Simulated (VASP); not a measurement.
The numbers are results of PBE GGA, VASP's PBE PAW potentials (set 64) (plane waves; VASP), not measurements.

VASP input:

**INCAR**
```
SYSTEM = Sb2Se3
PREC = Accurate
ENCUT = 270
EDIFF = 1E-6
NELM = 100
ALGO = Normal
LREAL = Auto
LASPH = .TRUE.
ISMEAR = 0
SIGMA = 0.01
GGA = PE
LMAXMIX = 4
LWAVE = .FALSE.
LCHARG = .FALSE.
ISIF = 2
```

KPOINTS:
```
Automatic mesh
0
Gamma
1 3 1
0 0 0
```

POSCAR:
```
Sb2Se3
12.648870
  1.0000000000   0.0000000000   0.0000000000
  0.0000000000   0.3236965832   0.0000000000
  0.0000000000   0.0000000000   0.9475459863
Sb Se
8 12
Cart
  0.1403200000   0.2427724374   0.0360920266
  0.8596800000   0.0809241458   0.9114539597
  0.3596800000   0.0809241458   0.5098650198
  0.6403200000   0.2427724374   0.4376809665
  0.0338100000   0.0809241458   0.3123016816
  0.9661900000   0.2427724374   0.6352443047
  0.4661900000   0.2427724374   0.7860746748
  0.5338100000   0.0809241458   0.1614713115
  0.9483500000   0.2427724374   0.1208405396
  0.0516500000   0.0809241458   0.8267054467
  0.5516500000   0.0809241458   0.5946135328
  0.4483500000   0.2427724374   0.3529324535
  0.2053300000   0.0809241458   0.1820235840
  0.7946700000   0.2427724374   0.7655224023
  0.2946700000   0.2427724374   0.6557965771
  0.7053300000   0.0809241458   0.2917494092
  0.6273500000   0.2427724374   0.0512622379
  0.3726500000   0.0809241458   0.8962837485
  0.8726500000   0.0809241458   0.5250352310
  0.1273500000   0.2427724374   0.4225107553
```

POTCAR, in this order: Sb Se (PBE.64 set). Program: vasp_std.

The run wrote:

File OSZICAR:
```
       N       E                     dE             d eps       ncg     rms          rms(c)
DAV:   1     0.474567632629E+03    0.47457E+03   -0.28551E+04   268   0.804E+02
DAV:   2    -0.294919490498E+02   -0.50406E+03   -0.48645E+03   336   0.182E+02
DAV:   3    -0.806666604168E+02   -0.51175E+02   -0.50430E+02   304   0.616E+01
DAV:   4    -0.828374868602E+02   -0.21708E+01   -0.21532E+01   376   0.115E+01
DAV:   5    -0.828793380465E+02   -0.41851E-01   -0.41776E-01   320   0.173E+00    0.113E+01
DAV:   6    -0.801618693376E+02    0.27175E+01   -0.86885E+00   336   0.663E+00    0.753E+00
DAV:   7    -0.801882219318E+02   -0.26353E-01   -0.13864E+00   336   0.292E+00    0.279E+00
DAV:   8    -0.801860400006E+02    0.21819E-02   -0.83214E-02   352   0.871E-01    0.104E+00
DAV:   9    -0.801894910921E+02   -0.34511E-02   -0.15791E-02   352   0.470E-01    0.197E-01
DAV:  10    -0.801901940934E+02   -0.70300E-03   -0.27366E-03   304   0.172E-01    0.111E-01
DAV:  11    -0.801906020118E+02   -0.40792E-03   -0.66430E-04   352   0.752E-02    0.532E-02
DAV:  12    -0.801907939730E+02   -0.19196E-03   -0.21463E-04   296   0.502E-02    0.158E-02
DAV:  13    -0.801908361004E+02   -0.42127E-04   -0.67138E-05   304   0.244E-02    0.966E-03
DAV:  14    -0.801908422338E+02   -0.61334E-05   -0.65235E-06   304   0.800E-03    0.297E-03
DAV:  15    -0.801908440764E+02   -0.18427E-05   -0.25244E-06   240   0.453E-03    0.124E-03
DAV:  16    -0.801908445043E+02   -0.42785E-06   -0.29734E-07   200   0.165E-03
   1 F= -.80190845E+02 E0= -.80190845E+02  d E =-.300023E-12
```

OUTCAR:
```
------------------------ aborting loop because EDIFF is reached ----------------------------------------
  FORCE on cell =-STRESS in cart. coord.  units (eV):
  Direction    XX          YY          ZZ          XY          YZ          ZX
  --------------------------------------------------------------------------------------
  Total       -7.1665209     -7.1201375    -11.5173009      0.0000000      0.0000000      0.0000000
  in kB      -18.4980248    -18.3783012    -29.7281371      0.0000000      0.0000000      0.0000000
  external PRESSURE =     -22.2014877 kB  Pullay stress =       0.0000000 kB
  volume of cell :      620.72
      direct lattice vectors                 reciprocal lattice vectors
    12.648870000  0.000000000  0.000000000     0.079058446  0.000000000  0.000000000
     0.000000000  4.094396000  0.000000000     0.000000000  0.244236268  0.000000000
     0.000000000  0.000000000 11.985386000     0.000000000  0.000000000  0.083434943
 POSITION                                       TOTAL-FORCE (eV/Angst)
 -----------------------------------------------------------------------------------
      1.77489      3.07080      0.45652        -0.247642     -0.000000      0.274930
     10.87398      1.02360     11.52886         0.247642     -0.000000     -0.274930
      4.54955      1.02360      6.44922         0.247642     -0.000000      0.274930
      8.09932      3.07080      5.53617        -0.247642     -0.000000     -0.274930
      0.42766      1.02360      3.95026         0.421356     -0.000000      0.077074
     12.22121      3.07080      8.03512        -0.421356      0.000000     -0.077074
      5.89678      3.07080      9.94296        -0.421356      0.000000      0.077074
      6.75209      1.02360      2.04243         0.421356     -0.000000     -0.077074
     11.99556      3.07080      1.52850         0.146733     -0.000000     -0.093184
      0.65331      1.02360     10.45689        -0.146733     -0.000000      0.093184
      6.97775      1.02360      7.52119        -0.146733     -0.000000     -0.093184
      5.67112      3.07080      4.46420         0.146733     -0.000000      0.093184
      2.59719      1.02360      2.30239        -0.300851      0.000000     -0.224605
     10.05168      3.07080      9.68299         0.300851     -0.000000      0.224605
      3.72724      3.07080      8.29509         0.300851      0.000000     -0.224605
      8.92163      1.02360      3.69030        -0.300851     -0.000000      0.224605
      7.93527      3.07080      0.64841        -0.148814      0.000000      0.167141
      4.71360      1.02360     11.33698         0.148814     -0.000000     -0.167141
     11.03804      1.02360      6.64110         0.148814     -0.000000      0.167141
      1.61083      3.07080      5.34428        -0.148814     -0.000000     -0.167141
 -----------------------------------------------------------------------------------
    total drift:                                0.000000      0.000000      0.000000
  FREE ENERGIE OF THE ION-ELECTRON SYSTEM (eV)
  ---------------------------------------------------
  free  energy   TOTEN  =       -80.1908445043 eV

  energy  without entropy=      -80.1908445043  energy(sigma->0) =      -80.19084450
```
(Selected blocks of OUTCAR.)

At this cut-off the stress carries a Pulay error, which pulls relaxed volumes low.

The structure comes from a computed database's Sb2Se3 entry; how it stands against other phases isn't given here. The cell was not relaxed at this level. The k-mesh is coarse (spacing up to 0.52 per Å, 2π included), so the numbers may not be converged in it. The run is one of a series of settings (ENCUT = 270 against the base run), some of them coarse on purpose.
